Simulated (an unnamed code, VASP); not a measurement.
# CrCl3 (CrCl3 bilayer, AB): VASP beside the unnamed code, part 2 of 3

Wanted: the spread between two codes on one cell, functional and k mesh. Of the first pair: The structure shown is the start of the unnamed-code relaxation below; VASP solves that cell, so the two are compared at the walk's first step.

VASP 6.6.1 and the unnamed code.

So far: Starting point; the unnamed code: relaxation, PBE with D4, DFT+U.

## (3) VASP: single point, PBE with D4, DFT+U, start cell, pair 1

Level of this step: PBE with D4, DFT+U (Cr d 4 eV), spin-polarised from an antiferromagnetic start; plane waves and PAW (Cl, Cr_pv) (VASP).

The same cell, functional, mesh and smearing now go to VASP, with its own data sets.

Lines of VASP's logs that name or quote its potential files are left out.

INCAR reads:

```
SYSTEM = CrCl3
PREC = Accurate
ENCUT = 400
EDIFF = 1E-06
NELM = 200
ISMEAR = -1
SIGMA = 0.05
LREAL = .FALSE.
ALGO = Normal
GGA = PE
IVDW = 13
NBANDS = 90
ISPIN = 2
MAGMOM = -0.08 -0.08 -0.08 -0.07 -0.07 -0.07 0.07 0.07 0.07 0.08 0.08 0.08 2.87 2.87 -2.87 -2.87
LDAU = .TRUE.
LDAUTYPE = 2
LDAUL = -1 2
LDAUU = 0 4
LDAUJ = 0 0
LDAUPRINT = 1
LASPH = .TRUE.
LMAXMIX = 4
LORBIT = 11
LWAVE = .FALSE.
LCHARG = .FALSE.
ISIF = 2
LDIPOL = .TRUE.
IDIPOL = 3
DIPOL = 0.5 0.5 0.5
LVHAR = .TRUE.
GGA_COMPAT = .FALSE.
NELMDL = -8
KPAR = 4
```

POSCAR reads:

```
CrCl3
1.0
    5.9817500000      0.0000000000      0.0000000000
   -2.9908750000      5.1803470000      0.0000000000
    0.0000000000      0.0000000000     48.1553560000
Cl Cr
12 4
Direct
    0.6400000000      0.0000000000      0.4111692166
    0.9999999923      0.6399999846      0.4111692166
    0.3600000077      0.3600000154      0.4111692166
    0.3600000000      0.0000000000      0.4678125108
    0.0000000077      0.3600000154      0.4678125108
    0.6399999923      0.6399999846      0.4678125108
    0.3066666345      0.3333332690      0.5321874892
    0.6666667233      0.9733334466      0.5321874892
    0.0266667387      0.6933334775      0.5321874892
    0.0266666345      0.3333332690      0.5888307834
    0.6666667387      0.6933334775      0.5888307834
    0.3066667233      0.9733334466      0.5888307834
    0.3333333655      0.6666667310      0.4394908637
    0.6666666345      0.3333332690      0.4394908637
    0.0000000000      0.0000000000      0.5605091363
    0.3333333655      0.6666667310      0.5605091363
```

KPOINTS reads:

```
Automatic mesh
0
Gamma
6 6 1
0 0 0
```

Potentials, in the order of the species: Cl and Cr_pv (PBE family, release 64).

Launch:

```
mpirun -np 4 vasp_std
```

Numbers of over 12 decimals in the logs are rounded to 6 here.

What it wrote:

```text
[banner, memory and clock lines left out]
running    4 mpi-ranks, on    1 nodes
 distrk:  each k-point on    1 cores,    4 groups
 distr:  one band on    1 cores,    1 groups

 POSCAR found type information on POSCAR ClCr
 POSCAR found :  2 types and      16 ions
 LDA part: xc-table for (Slater+PW92), standard interpolation
 POSCAR, INCAR and KPOINTS ok, starting setup
 FFT: planning ... GRIDC
 FFT: planning ... GRID_SOFT
 FFT: planning ... GRID
 WAVECAR not read
 entering main loop
       N       E                     dE             d eps       ncg     rms          rms(c)
DAV:   1     0.110172938313E+04    0.11017E+04   -0.49162E+04  3392   0.898E+02
DAV:   2     0.126806868841E+03   -0.97492E+03   -0.94093E+03  4088   0.242E+02
DAV:   3    -0.647263924289E+02   -0.19153E+03   -0.18952E+03  3402   0.100E+02
DAV:   4    -0.710320542033E+02   -0.63057E+01   -0.62833E+01  3480   0.218E+01
DAV:   5    -0.711974450945E+02   -0.16539E+00   -0.16534E+00  3790   0.347E+00
DAV:   6    -0.712023092339E+02   -0.48641E-02   -0.48638E-02  4120   0.583E-01
DAV:   7    -0.712024705539E+02   -0.16132E-03   -0.16132E-03  4070   0.948E-02
DAV:   8    -0.712024755218E+02   -0.49679E-05   -0.49672E-05  4222   0.166E-02    0.288E+01
DAV:   9    -0.679546812484E+02    0.32478E+01   -0.84672E+01  3548   0.431E+01    0.247E+01
DAV:  10    -0.688874835483E+02   -0.93280E+00   -0.97429E+00  3370   0.235E+01    0.125E+01
DAV:  11    -0.690907642174E+02   -0.20328E+00   -0.16027E+00  3400   0.425E+00    0.681E+00
DAV:  12    -0.689482777328E+02    0.14249E+00   -0.33497E-01  3504   0.478E+00    0.150E+00
DAV:  13    -0.689568646055E+02   -0.85869E-02   -0.89226E-02  3200   0.155E+00    0.706E-01
DAV:  14    -0.689512581605E+02    0.56064E-02   -0.51869E-03  3410   0.274E-01    0.424E-01
[...]
DAV:  29    -0.693969607114E+02   -0.19317E-04   -0.20863E-07  2132   0.101E-03    0.592E-04
DAV:  30    -0.693969806720E+02   -0.19961E-04   -0.19616E-07  2148   0.834E-04    0.453E-04
DAV:  31    -0.693970017451E+02   -0.21073E-04   -0.22794E-07  2114   0.794E-04    0.318E-04
DAV:  32    -0.693970138904E+02   -0.12145E-04   -0.72811E-08  2072   0.531E-04    0.329E-04
DAV:  33    -0.693970230063E+02   -0.91159E-05   -0.64033E-08  1920   0.471E-04    0.275E-04
DAV:  34    -0.693970279054E+02   -0.48991E-05   -0.24297E-08  1916   0.358E-04    0.189E-04
DAV:  35    -0.693970294137E+02   -0.15083E-05   -0.45983E-09  1820   0.216E-04    0.854E-05
DAV:  36    -0.693970302021E+02   -0.78841E-06    0.22038E-09  1776   0.140E-04
   1 F= -.72912457E+02 E0= -.72912457E+02  d E =-.251510E-10  mag=    -0.0000
```

Hardware: 4 MPI ranks of Intel Xeon Platinum 8488C (Sapphire Rapids), shared host.

Parts of OUTCAR (step 3):

```text
ion  position               nearest neighbor table
   1  0.640  0.000  0.411-  13 2.35  14 2.35
   2  1.000  0.640  0.411-  13 2.35  14 2.35
   3  0.360  0.360  0.411-  14 2.35  13 2.35
   4  0.360  0.000  0.468-  14 2.35  13 2.35
   5  0.000  0.360  0.468-  14 2.35  13 2.35
   6  0.640  0.640  0.468-  13 2.35  14 2.35
   7  0.307  0.333  0.532-  15 2.35  16 2.35
   8  0.667  0.973  0.532-  15 2.35  16 2.35
   9  0.027  0.693  0.532-  15 2.35  16 2.35
  10  0.027  0.333  0.589-  15 2.35  16 2.35
  11  0.667  0.693  0.589-  15 2.35  16 2.35
  12  0.307  0.973  0.589-  15 2.35  16 2.35
  13  0.333  0.667  0.439-   1 2.35   4 2.35   6 2.35   2 2.35   5 2.35   3 2.35
  14  0.667  0.333  0.439-   4 2.35   1 2.35   3 2.35   5 2.35   2 2.35   6 2.35
  15  0.000  0.000  0.561-   9 2.35  11 2.35  10 2.35   7 2.35  12 2.35   8 2.35
  16  0.333  0.667  0.561-  11 2.35   9 2.35   8 2.35  12 2.35   7 2.35  10 2.35

  LATTYP: Found a hexagonal cell.
 ALAT       =     5.9817500000
 C/A-ratio  =     8.0503792368

 Subroutine GETGRP returns: Found  6 space group operations
 (whereof  3 operations were pure point group operations)

The static configuration has the point symmetry C_3 .
 The point group associated with its full space group is S_6 .

 Found      8 irreducible k-points:

   k-points           NKPTS =      8   k-points in BZ     NKDIM =      8   number of bands    NBANDS=     90

   dimension x,y,z NGX =    40 NGY =   40 NGZ =  320
   dimension x,y,z NGXF=    80 NGYF=   80 NGZF=  640

   ENCUT  =  400.0 eV  29.40 Ry    5.42 a.u.   9.75  9.75 78.53*2*pi/ulx,y,z

   NELECT =     132.0000    total number of electrons

 k-points in reciprocal lattice and weights: Automatic mesh
   0.00000000  0.00000000  0.00000000       0.028
   0.16666667  0.00000000  0.00000000       0.167
   0.33333333  0.00000000  0.00000000       0.167
   0.50000000  0.00000000  0.00000000       0.083
   0.16666667  0.16666667  0.00000000       0.167
   0.33333333  0.16666667  0.00000000       0.167
  -0.33333333  0.50000000  0.00000000       0.167
   0.33333333  0.33333333  0.00000000       0.056

atom =  13  type =  2  l = 2

 onsite density matrix

spin component  1

  0.7415  0.2846 -0.0000  0.0001  0.0000
  0.2846  0.5261 -0.0000  0.0000  0.0001
 -0.0000 -0.0000  0.9370  0.0000 -0.0000
  0.0001  0.0000  0.0000  0.5261 -0.2846
  0.0000  0.0001 -0.0000 -0.2846  0.7415

spin component  2

  0.0856 -0.0700 -0.0000 -0.0001 -0.0000
 -0.0700  0.1384  0.0000  0.0000 -0.0001
 -0.0000  0.0000  0.0335 -0.0000 -0.0000
 -0.0001  0.0000 -0.0000  0.1384  0.0700
 -0.0000 -0.0001 -0.0000  0.0700  0.0856

 occupancies and eigenvectors

  o =  0.0335  v =  0.0000  0.0000  0.0000  0.0000  0.0000  0.0000  0.0000  1.0000 -0.0000  0.0000      0.0000  0.0000  0.0000  0.0000  0.0000  0.0000  0.0000  0.0000  0.0000  0.0000
  o =  0.0372  v =  0.0000  0.0000  0.0000  0.0000  0.0000 -0.8226 -0.5686  0.0000 -0.0000 -0.0007      0.0000  0.0000  0.0000  0.0000  0.0000  0.0000  0.0000  0.0000  0.0000  0.0000
  o =  0.0372  v =  0.0000  0.0000  0.0000  0.0000  0.0000 -0.0007  0.0000 -0.0000 -0.5686  0.8226      0.0000  0.0000  0.0000  0.0000  0.0000  0.0000  0.0000  0.0000  0.0000  0.0000
  o =  0.1868  v =  0.0000  0.0000  0.0000  0.0000  0.0000  0.5686 -0.8226 -0.0000  0.0000  0.0005      0.0000  0.0000  0.0000  0.0000  0.0000  0.0000  0.0000  0.0000  0.0000  0.0000
  o =  0.1868  v =  0.0000  0.0000  0.0000  0.0000  0.0000 -0.0005  0.0000 -0.0000  0.8226  0.5686      0.0000  0.0000  0.0000  0.0000  0.0000  0.0000  0.0000  0.0000  0.0000  0.0000
  o =  0.3296  v =  0.5683 -0.8228  0.0000 -0.0000  0.0002  0.0000  0.0000  0.0000  0.0000  0.0000      0.0000  0.0000  0.0000  0.0000  0.0000  0.0000  0.0000  0.0000  0.0000  0.0000
  o =  0.3296  v =  0.0002  0.0000 -0.0000 -0.8228 -0.5683  0.0000  0.0000  0.0000  0.0000  0.0000      0.0000  0.0000  0.0000  0.0000  0.0000  0.0000  0.0000  0.0000  0.0000  0.0000
  o =  0.9370  v =  0.0000  0.0000  1.0000 -0.0000  0.0001  0.0000  0.0000  0.0000  0.0000  0.0000      0.0000  0.0000  0.0000  0.0000  0.0000  0.0000  0.0000  0.0000  0.0000  0.0000
  o =  0.9381  v =  0.8228  0.5683 -0.0000  0.0000  0.0002  0.0000  0.0000  0.0000  0.0000  0.0000      0.0000  0.0000  0.0000  0.0000  0.0000  0.0000  0.0000  0.0000  0.0000  0.0000
  o =  0.9381  v = -0.0002  0.0000 -0.0001 -0.5683  0.8228  0.0000  0.0000  0.0000  0.0000  0.0000      0.0000  0.0000  0.0000  0.0000  0.0000  0.0000  0.0000  0.0000  0.0000  0.0000

atom =  14  type =  2  l = 2

 onsite density matrix

spin component  1

  0.7414  0.2845 -0.0000 -0.0002  0.0000
  0.2845  0.5265  0.0000  0.0000 -0.0002
 -0.0000  0.0000  0.9370  0.0000 -0.0000
 -0.0002  0.0000  0.0000  0.5265 -0.2845
  0.0000 -0.0002 -0.0000 -0.2845  0.7414

spin component  2

  0.0856 -0.0701 -0.0000  0.0001  0.0000
 -0.0701  0.1384 -0.0000 -0.0000  0.0001
 -0.0000 -0.0000  0.0333 -0.0000 -0.0000
  0.0001 -0.0000 -0.0000  0.1384  0.0701
  0.0000  0.0001 -0.0000  0.0701  0.0856

 occupancies and eigenvectors

[...]
16 -81.3560

 E-fermi :  -4.2982

 spin component 1
 k-point     1 :       0.0000    0.0000    0.0000
  band No.  band energies     occupation
    ...
     62      -5.8844      1.00000
     63      -5.7927      1.00000
     64      -5.7927      1.00000
     65      -5.5857      1.00000
     66      -5.5857      1.00000
     67      -2.6731      0.00000
     68      -2.6731      0.00000
     69      -2.4778      0.00000
     70      -2.4778      0.00000
     71      -1.1746      0.00000
    ...

 k-point     2 :       0.1667    0.0000    0.0000
  band No.  band energies     occupation
    ...
     62      -5.9113      1.00000
     63      -5.9043      1.00000
     64      -5.8460      1.00000
     65      -5.6697      1.00000
     66      -5.5679      1.00000
     67      -2.6753      0.00000
     68      -2.6673      0.00000
     69      -2.5670      0.00000
     70      -2.4934      0.00000
     71      -1.2259      0.00000
    ...

 k-point     3 :       0.3333    0.0000    0.0000
  band No.  band energies     occupation
    ...
     62      -5.9554      1.00000
     63      -5.8847      1.00000
     64      -5.8567      1.00000
     65      -5.7696      1.00000
     66      -5.5670      1.00000
     67      -2.6721      0.00000
     68      -2.6695      0.00000
     69      -2.6356      0.00000
     70      -2.5532      0.00000
     71      -1.3561      0.00000
    ...

 k-point     4 :       0.5000    0.0000    0.0000
  band No.  band energies     occupation
    ...
     62      -5.9885      1.00000
     63      -5.8871      1.00000
     64      -5.7903      1.00000
     65      -5.6973      1.00000
     66      -5.5916      1.00000
     67      -2.7040      0.00000
     68      -2.6415      0.00000
     69      -2.6189      0.00000
     70      -2.5969      0.00000
     71      -1.4671      0.00000
    ...

 k-point     5 :       0.1667    0.1667    0.0000
  band No.  band energies     occupation
    ...
     62      -5.9693      1.00000
     63      -5.9005      1.00000
     64      -5.8829      1.00000
     65      -5.7572      1.00000
     66      -5.5580      1.00000
     67      -2.6957      0.00000
     68      -2.6484      0.00000
     69      -2.6433      0.00000
     70      -2.5100      0.00000
     71      -1.2708      0.00000
    ...

 k-point     6 :       0.3333    0.1667    0.0000
  band No.  band energies     occupation
    ...
     62      -5.9448      1.00000
     63      -5.8862      1.00000
     64      -5.8502      1.00000
     65      -5.7094      1.00000
     66      -5.5785      1.00000
     67      -2.6984      0.00000
     68      -2.6680      0.00000
     69      -2.6393      0.00000
     70      -2.5177      0.00000
     71      -1.4074      0.00000
    ...

  DFT-D4 for vdW energy calculation

  Edisp (eV):   -3.51543

  Total       3.97238     3.97238     2.10081    -0.00000     0.00000     0.00000
  in kB       4.26511     4.26510     2.25562    -0.00000     0.00000     0.00000
  external pressure =        3.60 kB  Pullay stress =        0.00 kB

  energy-cutoff  :      400.00
  volume of cell :     1492.22
      direct lattice vectors                 reciprocal lattice vectors
     5.981750000  0.000000000  0.000000000     0.167175158  0.096518631  0.000000000
    -2.990875000  5.180347000  0.000000000     0.000000000  0.193037262  0.000000000
     0.000000000  0.000000000 48.155356000     0.000000000  0.000000000  0.020766122

 POSITION                                       TOTAL-FORCE (eV/Angst)
 -----------------------------------------------------------------------------------
      3.82832      0.00000     19.80000         0.257806     -0.002286     -0.169576
      4.06759      3.31542     19.80000        -0.126924      0.224410     -0.169576
      1.07672      1.86492     19.80000        -0.130883     -0.222124     -0.169576
      2.15343      0.00000     22.52768        -0.263000      0.014543      0.132981
     -1.07671      1.86492     22.52768         0.118905     -0.235036      0.132981
      1.91416      3.31542     22.52768         0.144095      0.220493      0.132981
      0.83744      1.72678     25.62768         0.263000     -0.014543     -0.132981
      1.07671      5.04221     25.62768        -0.118905      0.235036     -0.132981
     -1.91416      3.59171     25.62768        -0.144095     -0.220493     -0.132981
     -0.83744      1.72678     28.35536        -0.257806      0.002286      0.169576
      1.91416      3.59171     28.35536         0.126924     -0.224410      0.169576
     -1.07672      5.04221     28.35536         0.130883      0.222124      0.169576
      0.00000      3.45356     21.16384         0.000000     -0.000000      0.025978
      2.99087      1.72678     21.16384         0.000000     -0.000000      0.025199
      0.00000      0.00000     26.99152        -0.000000     -0.000000     -0.025199
      0.00000      3.45356     26.99152         0.000000     -0.000000     -0.025978
 -----------------------------------------------------------------------------------
    total drift:                                0.000007     -0.002395     -0.001597

  FREE ENERGIE OF THE ION-ELECTRON SYSTEM (eV)
  ---------------------------------------------------
  free  energy   TOTEN  =       -72.9124567040 eV

  energy  without entropy=      -72.9124567040  energy(sigma->0) =      -72.91245670

 vacuum level on the upper side and lower side of the slab         2.106         2.106

 total charge
# of ion       s       p       d       tot
------------------------------------------
    1        1.604   3.533   0.000   5.137
    2        1.604   3.533   0.000   5.137
    3        1.604   3.533   0.000   5.137
    4        1.605   3.534   0.000   5.138
    5        1.605   3.534   0.000   5.138
    6        1.605   3.534   0.000   5.138
    7        1.605   3.534   0.000   5.138
    8        1.605   3.534   0.000   5.138
    9        1.605   3.534   0.000   5.138
   10        1.604   3.533   0.000   5.137
   11        1.604   3.533   0.000   5.137
   12        1.604   3.533   0.000   5.137
   13        0.274   6.279   3.930  10.482
   14        0.274   6.279   3.930  10.483
   15        0.274   6.279   3.930  10.483
   16        0.274   6.279   3.930  10.482
--------------------------------------------------
tot         20.344  67.514  15.720 103.578

 magnetization (x)
# of ion       s       p       d       tot
------------------------------------------
    1       -0.001  -0.054   0.000  -0.056
    2       -0.001  -0.054   0.000  -0.056
    3       -0.001  -0.054   0.000  -0.056
    4       -0.001  -0.054   0.000  -0.055
    5       -0.001  -0.054   0.000  -0.055
    6       -0.001  -0.054   0.000  -0.055
    7        0.001   0.054   0.000   0.055
    8        0.001   0.054   0.000   0.055
    9        0.001   0.054   0.000   0.055
   10        0.001   0.054   0.000   0.056
   11        0.001   0.054   0.000   0.056
   12        0.001   0.054   0.000   0.056
   13        0.031   0.033   2.984   3.048
   14        0.031   0.033   2.984   3.048
   15       -0.031  -0.033  -2.984  -3.048
   16       -0.031  -0.033  -2.984  -3.048
--------------------------------------------------
tot         -0.000  -0.000   0.000  -0.000

[... 1 further part left out ...]
```

The magnetic state follows from one typed start and may not be the lowest.

## (4) Differences

Known differences besides the potentials themselves: VASP starts from the moments at which the unnamed code ended; U acts on the PAW sphere in VASP and on atomic orbitals in the unnamed code, so only states and trends compare; the unnamed code cuts the interaction across the vacuum, VASP repeats the sheet with a dipole correction (LDIPOL); the data sets hold 140 valence electrons in the unnamed code (on its default PAW (the set named soft_2) files) and 132 in VASP; the cutoff is 420 eV in the unnamed code and 400 eV in VASP. Total energies have different zeros and are not compared.

Forces on 7 of the 16 atoms, those with the largest forces and the largest differences (eV/Å; atoms numbered as in POSCAR):

| atom | unnamed code x, y, z | VASP x, y, z |
| --- | --- | --- |
| Cl1 | 0.219, -0.003, -0.095 | 0.258, -0.002, -0.170 |
| Cl2 | -0.107, 0.191, -0.095 | -0.127, 0.224, -0.170 |
| Cl3 | -0.112, -0.188, -0.095 | -0.131, -0.222, -0.170 |
| Cl9 | -0.125, -0.187, -0.059 | -0.144, -0.220, -0.133 |
| Cl10 | -0.219, 0.003, 0.095 | -0.258, 0.002, 0.170 |
| Cl11 | 0.107, -0.191, 0.095 | 0.127, -0.224, 0.170 |
| Cl12 | 0.112, 0.188, 0.095 | 0.131, 0.222, 0.170 |

The forces differ by 42 meV/Å r.m.s., which is 27.7 % of the r.m.s. force of 0.151 eV/Å (both taken over all components). Moments aren't recorded for both runs of this pair, so they may hold unlike magnetic states. Where the cell holds vacuum, a pressure given here is an average over it and none of the material.

## (5) Other set-ups

Further runs change the set-up of one program: the unnamed code's method, potentials or start, or VASP's data sets, cutoff or form of LDA. The table gives that difference for each run.

| run | r.m.s. force difference (meV/Å) |
| --- | --- |
| as above | 42 |
| VASP with the data sets Cl and Cr_sv and a cutoff of 520 eV | 16 |

## (6) the unnamed code: relaxation, PBE with D4, DFT+U

This run makes the geometry at which the two programs are then compared.

The structure compared here is the end of the unnamed-code relaxation.

This is the run of step 2 again, met here at its other cell.

(Continued in part 3 of 3.)

[Lines on the potential files, build, host, timing and source positions are cut from VASP's logs without a mark.]

[Logs are printed without paths, hosts, clocks, repeated set-up lines and the standing remarks that a program may print on its own settings, such as how far it seeks lower states.]

[Hosts, paths, dates, database ids (printed as entryN), source tags and the programs' standing remarks are cut or masked in the printed files.]

[VASP runs that did not converge can be left out without a line of their own.]
